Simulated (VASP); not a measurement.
# Ti4N3O (a cell with a defect) in VASP: relaxation of cell and atoms with PBE

Aim: the relaxation of cell and atoms of Ti4N3O (a cell with a defect) with PBE.

Everything below comes from runs of VASP 6.6.1. Logs are shortened: lines on timing, memory, paths and dates and some standing lists are left out, and cuts for length are marked.

## 1. The crystal as given

The cell holds a defect, 8 atoms: a = 4.240 Å, b = 4.240 Å, c = 4.240 Å, α = 90.00°, β = 90.00°, γ = 90.00°.

The cell was built by a generator and needn't be a form met in nature.

## 2. Relaxation of cell and atoms, PBE

File INCAR:

```
PREC = Accurate
ENCUT = 600
EDIFF = 1E-6
ISMEAR = 1
SIGMA = 0.2
LREAL = False
LASPH = True
NELM = 100
ALGO = Normal
ISIF = 3
LWAVE = False
LCHARG = False
GGA = PE
IBRION = 2
NSW = 60
EDIFFG = -0.005
KPAR = 4
```

File KPOINTS:

```
regular mesh
0
Gamma
  10 10 10
```

File POSCAR:

```
Ti4N3O
1.0
    4.2400000000      0.0000000000      0.0000000000
    0.0000000000      4.2400000000      0.0000000000
    0.0000000000      0.0000000000      4.2400000000
Ti N O
4 3 1
Direct
    0.0000000000      0.0000000000      0.0000000000
    0.0000000000      0.5000000000      0.5000000000
    0.5000000000      0.0000000000      0.5000000000
    0.5000000000      0.5000000000      0.0000000000
    0.5000000000      0.0000000000      0.0000000000
    0.0000000000      0.5000000000      0.0000000000
    0.0000000000      0.0000000000      0.5000000000
    0.5000000000      0.5000000000      0.5000000000
```

Potentials or basis: VASP PAW PBE potentials, release 64 (Ti_sv, N, O).

On the command line:

```
> cat potpaw_PBE.64/Ti_sv/POTCAR potpaw_PBE.64/N/POTCAR potpaw_PBE.64/O/POTCAR > POTCAR
> mpirun -np 4 vasp_std > vasp.out
```

OUTCAR:

```text
PREC = Accurate
   ENCUT = 600
   EDIFF = 1E-6
   ISMEAR = 1
   LREAL = False
   LASPH = True
   NELM = 100
   ISIF = 3
   GGA = PE
   IBRION = 2
   NSW = 60
   EDIFFG = -0.005

 ion  position               nearest neighbor table
   1  0.000  0.000  0.000-   5 2.12   6 2.12   7 2.12   7 2.12   6 2.12   5 2.12
   2  0.000  0.500  0.500-   6 2.12   7 2.12   8 2.12   6 2.12   7 2.12   8 2.12
   3  0.500  0.000  0.500-   5 2.12   7 2.12   8 2.12   5 2.12   8 2.12   7 2.12
   4  0.500  0.500  0.000-   5 2.12   6 2.12   8 2.12   8 2.12   5 2.12   6 2.12
   5  0.500  0.000  0.000-   1 2.12   3 2.12   4 2.12   3 2.12   4 2.12   1 2.12
   6  0.000  0.500  0.000-   1 2.12   2 2.12   4 2.12   2 2.12   1 2.12   4 2.12
   7  0.000  0.000  0.500-   1 2.12   2 2.12   3 2.12   1 2.12   2 2.12   3 2.12
   8  0.500  0.500  0.500-   2 2.12   3 2.12   4 2.12   4 2.12   3 2.12   2 2.12

  LATTYP: Found a simple cubic cell.
 ALAT       =     4.2400000000

  Lattice vectors:

 A1 = (   4.2400000000,   0.0000000000,   0.0000000000)
 A2 = (   0.0000000000,   4.2400000000,   0.0000000000)
 A3 = (   0.0000000000,   0.0000000000,   4.2400000000)

Analysis of symmetry for initial positions (statically):
=====================================================================
 Subroutine PRICEL returns:
 Original cell was already a primitive cell.

 Routine SETGRP: Setting up the symmetry group for a
 simple cubic supercell.

 Subroutine GETGRP returns: Found 48 space group operations
 (whereof 48 operations were pure point group operations)
 out of a pool of 48 trial point group operations.

The static configuration has the point symmetry O_h .

Analysis of symmetry for dynamics (positions and initial velocities):
=====================================================================
 Subroutine PRICEL returns:
 Original cell was already a primitive cell.

 Routine SETGRP: Setting up the symmetry group for a
 simple cubic supercell.

 Subroutine GETGRP returns: Found 48 space group operations
 (whereof 48 operations were pure point group operations)
 out of a pool of 48 trial point group operations.

The dynamic configuration has the point symmetry O_h .

 Subroutine INISYM returns: Found 48 space group operations
 (whereof 48 operations are pure point group operations),
 and found     1 'primitive' translations

----------------------------------------------------------------------------------------

                                     Primitive cell

  volume of cell :      76.2250

  direct lattice vectors                    reciprocal lattice vectors
     4.240000000  0.000000000  0.000000000     0.235849057  0.000000000  0.000000000
     0.000000000  4.240000000  0.000000000     0.000000000  0.235849057  0.000000000
     0.000000000  0.000000000  4.240000000     0.000000000  0.000000000  0.235849057

  length of vectors
     4.240000000  4.240000000  4.240000000     0.235849057  0.235849057  0.235849057

  position of ions in fractional coordinates (direct lattice)
     0.000000000  0.000000000  0.000000000
     0.000000000  0.500000000  0.500000000
     0.500000000  0.000000000  0.500000000
     0.500000000  0.500000000  0.000000000
     0.500000000  0.000000000  0.000000000
     0.000000000  0.500000000  0.000000000
     0.000000000  0.000000000  0.500000000
     0.500000000  0.500000000  0.500000000

  ion indices of the primitive-cell ions
   primitive index   ion index
                 1           1
                 2           2
                 3           3
                 4           4
                 5           5
                 6           6
                 7           7
                 8           8

----------------------------------------------------------------------------------------

 KPOINTS: regular mesh

Automatic generation of k-mesh.
 Grid dimensions read from file:
 generate k-points for:   10   10   10

 Generating k-lattice:

  Cartesian coordinates                     Fractional coordinates (reciprocal lattice)
     0.023584906  0.000000000  0.000000000     0.100000000  0.000000000  0.000000000
     0.000000000  0.023584906  0.000000000     0.000000000  0.100000000  0.000000000
     0.000000000  0.000000000  0.023584906     0.000000000  0.000000000  0.100000000

  Length of vectors
     0.023584906  0.023584906  0.023584906

  Shift w.r.t. Gamma in fractional coordinates (k-lattice)
     0.000000000  0.000000000  0.000000000

 Subroutine IBZKPT returns following result:
 ===========================================

 Found     56 irreducible k-points:

 Following reciprocal coordinates:
            Coordinates               Weight
  0.000000  0.000000  0.000000      1.000000
  0.100000  0.000000  0.000000      6.000000
  0.200000  0.000000  0.000000      6.000000
  0.300000  0.000000  0.000000      6.000000
  0.400000  0.000000  0.000000      6.000000
  0.500000  0.000000  0.000000      3.000000
[... 16 lines left out ...]
  0.200000  0.100000  0.100000     24.000000
  0.300000  0.100000  0.100000     24.000000
 [... further k-points ...]
   k-points           NKPTS =     56   k-points in BZ     NKDIM =     56   number of bands    NBANDS=     41
   number of dos      NEDOS =    301   number of ions     NIONS =      8
   total plane-waves  NPLWV =  46656
   dimension x,y,z NGX =    36 NGY =   36 NGZ =   36
   dimension x,y,z NGXF=    72 NGYF=   72 NGZF=   72
   ions per type =               4   3   1
   NGX,Y,Z   is equivalent  to a cutoff of  14.12, 14.12, 14.12 a.u.
   NGXF,Y,Z  is equivalent  to a cutoff of  28.23, 28.23, 28.23 a.u.
 SYSTEM =  unknown system
   PREC   = accura    normal or accurate (medium, high low for compatibility)
   ISTART =      0    job   : 0-new  1-cont  2-samecut
   ICHARG =      2    charge: 1-file 2-atom 10-const
   ISPIN  =      1    spin polarized calculation?
   LNONCOLLINEAR =      F non collinear calculations
   LSORBIT =      F    spin-orbit coupling
   LASPH  =      T    aspherical Exc in radial PAW
   ENCUT  =  600.0 eV  44.10 Ry    6.64 a.u.   8.47  8.47  8.47*2*pi/ulx,y,z
   NELM   =    100;   NELMIN=  2; NELMDL= -5     # of ELM steps
   EDIFF  = 0.1E-05   stopping-criterion for ELM
   LREAL  =      F    real-space projection
   EDIFFG = -.5E-02   stopping-criterion for IOM
   NSW    =     60    number of steps for IOM
   IBRION =      2    ionic relax: 0-MD 1-quasi-New 2-CG
   NFREE  =      1    steps in history (QN), initial steepest desc. (CG)
   ISIF   =      3    stress and relaxation
   ISYM   =      2    0-nonsym 1-usesym 2-fastsym
   POTIM  = 0.5000    time-step for ionic-motion
   TEBEG  =    0.0;   TEEND  =   0.0 temperature during run
   PSTRESS=    0.0 pullay stress
   NELECT =      69.0000    total number of electrons
   NUPDOWN=      -1.0000    fix difference up-down
   EMIN   =  10.00;   EMAX   =-10.00  energy-range for DOS
   EFERMI =   0.00;   METHOD = LEGACY
   ISMEAR =     1;   SIGMA  =   0.20  broadening in eV -4-tet -1-fermi 0-gaus
   EFERMI_NEDOS =   21; number of points for ismear=-14 and -15
   IALGO  =     38    algorithm
   IMIX   =      4    mixing-type and parameters
     AMIX     =   0.40;   BMIX     =  1.00
     AMIX_MAG =   1.60;   BMIX_MAG =  1.00
  volume/ion in A,a.u.               =       9.53        64.30
  Fermi-wavevector in a.u.,A,eV,Ry     =   1.583648  2.992661 34.122611  2.507941
  Thomas-Fermi vector in A             =   2.683387
   LORBIT       =      0    0 simple, 1 ext, 2 COOP (PROOUT), +10 PAW based schemes
   GGA     = PE    functional components
   LHFCALC =     F    Hartree Fock is set to
   AEXX    =    0.0000 exact exchange contribution
   IVDW    =     0    specifies the selected vdW correction
   LEPSILON=     F    determine dielectric tensor
   LRPA    =     F    only Hartree local field effects (RPA)
 conjugate gradient relaxation of ions
 non-spin polarized calculation
 Methfessel and Paxton  Order N= 1 SIGMA  =   0.20
  energy-cutoff  :      600.00
  volume of cell :       76.23
 maximum number of plane-waves:      2562
 NGX is ok and might be reduce to    36
   NGX = 17   NGY = 17   NGZ = 17

--------------------------------------- Ionic step        1  -------------------------------------------

 number of electron      68.9999993 magnetization

 Free energy of the ion-electron system (eV)
  ---------------------------------------------------
  ext. energy  EPLUGINS =         0.00000000
  ---------------------------------------------------
  free energy    TOTEN  =       -76.41068143 eV

  energy without entropy =      -76.39669003  energy(sigma->0) =      -76.40601763

------------------------ aborting loop because EDIFF is reached ----------------------------------------

  FORCE on cell =-STRESS in cart. coord.  units (eV):
  Direction    XX          YY          ZZ          XY          YZ          ZX
  --------------------------------------------------------------------------------------
  -------------------------------------------------------------------------------------
  Total        1.4910446      1.4910446      1.4910446      0.0000000      0.0000000     -0.0000000
  in kB       31.3403353     31.3403353     31.3403353      0.0000000      0.0000000     -0.0000000
  external PRESSURE =      31.3403353 kB  Pullay stress =       0.0000000 kB
[... 69 lines left out ...]
  energy  without entropy=      -76.3908846087  energy(sigma->0) =      -76.40039644

--------------------------------------- Ionic step        3  -------------------------------------------

 number of electron      68.9999993 magnetization

 Free energy of the ion-electron system (eV)
  ---------------------------------------------------
  ext. energy  EPLUGINS =         0.00000000
  ---------------------------------------------------
  free energy    TOTEN  =       -76.41942213 eV

  energy without entropy =      -76.40529487  energy(sigma->0) =      -76.41471304

 E-fermi :  11.5000     XC(G=0): -12.9382

 val. band max:       11.4960636313   @ k =   0.2000   0.1000   0.1000
 cond. band min:      11.5008027893   @ k =   0.4000   0.3000   0.0000
 fundamental gap:      0.0047391580
 Fermi energy:        11.4999512199

 k-point     1 :       0.0000    0.0000    0.0000
  band No.  band energies     occupation
      1     -46.4569      2.00000
      2     -46.3479      2.00000
      3     -46.3479      2.00000
      4     -46.2620      2.00000
      5     -22.9812      2.00000
      6     -22.9812      2.00000
[... 1045 lines left out ...]
     40      13.1331     -0.00000
     41      13.1982     -0.00000

 [... further k-points ...]

------------------------ aborting loop because EDIFF is reached ----------------------------------------

  FORCE on cell =-STRESS in cart. coord.  units (eV):
  Direction    XX          YY          ZZ          XY          YZ          ZX
  --------------------------------------------------------------------------------------
  -------------------------------------------------------------------------------------
  Total       -0.0089436     -0.0089436     -0.0089436     -0.0000000     -0.0000000      0.0000000
  in kB       -0.1857881     -0.1857881     -0.1857881     -0.0000000     -0.0000000      0.0000000
  external PRESSURE =      -0.1857881 kB  Pullay stress =       0.0000000 kB
[... 23 lines left out ...]
  FREE ENERGIE OF THE ION-ELECTRON SYSTEM (eV)
  ---------------------------------------------------
  free  energy   TOTEN  =       -76.4194221260 eV

  energy  without entropy=      -76.4052948700  energy(sigma->0) =      -76.41471304

 reached required accuracy - stopping structural energy minimisation
```

It took 3.3 min on 4 MPI ranks of Intel Xeon Platinum 8559C (Emerald Rapids), shared host; peak memory 0.33 GiB.

What came out:

| Quantity | Value |
| --- | --- |
| Free energy | -76.4194 eV |
| Relaxed volume | 9.64 Å³/atom |
| Relaxed cell | a = 4.257 Å, b = 4.257 Å, c = 4.257 Å, α = 90.00°, β = 90.00°, γ = 90.00° |
| Space group after relaxing (to 0.05 Å) | Pm-3m (No. 221) |
| Energy gained by relaxing | 1.1 meV/atom |
| Ionic steps | 3 |
| Pressure after relaxing | 0.0 GPa |
| Band gap on the k mesh | none (metal or under the smearing width) |

Step by step:
```
step  energy change (eV)  largest force (eV/Å)  pressure (GPa)  volume (Å³)
   1              0.0000                0.0000            3.13        76.23
   2              0.0055                0.0000           -3.82        78.30
   3             -0.0087                0.0000           -0.02        77.13
```

Final structure:
```cif
data_structure
_symmetry_space_group_name_H-M 'P 1'
_symmetry_Int_Tables_number 1
_cell_length_a 4.2566
_cell_length_b 4.2566
_cell_length_c 4.2566
_cell_angle_alpha 90.000
_cell_angle_beta 90.000
_cell_angle_gamma 90.000
_cell_volume 77.13
loop_
_atom_site_label
_atom_site_type_symbol
_atom_site_fract_x
_atom_site_fract_y
_atom_site_fract_z
_atom_site_occupancy
Ti1 Ti 0.00000 0.00000 0.00000 1
Ti2 Ti 0.00000 0.50000 0.50000 1
Ti3 Ti 0.50000 0.00000 0.50000 1
Ti4 Ti 0.50000 0.50000 0.00000 1
N1 N 0.50000 0.00000 0.00000 1
N2 N 0.00000 0.50000 0.00000 1
N3 N 0.00000 0.00000 0.50000 1
O1 O 0.50000 0.50000 0.50000 1
```

Levels at points of the mesh, in eV from the Fermi level:
```
           k point  band 30  band 31  band 32  band 33  band 34  band 35  band 36  band 37  band 38  band 39
(0.00, 0.00, 0.00)    -3.16    -3.16    -3.16    -2.41    -2.41    -2.41    -0.72    -0.72    -0.72     0.49
(0.50, 0.00, 0.00)    -4.18    -3.31    -3.31    -2.15    -2.02     0.36     0.36     0.79     0.79     0.94
(0.50, 0.50, 0.00)    -5.12    -5.12    -5.09     0.34     0.73     0.81     0.81     0.84     1.40     1.40
(0.50, 0.50, 0.50)    -5.51    -5.46    -5.46     1.37     1.37     1.37     1.49     1.49     1.49     1.60
```

Caveat: an odd number of electrons without spin polarisation forces a metal; a magnetic or distorted state may lie lower; semilocal functionals often make such compounds metallic where correlation or magnetic order opens a gap, which also shifts bond lengths.
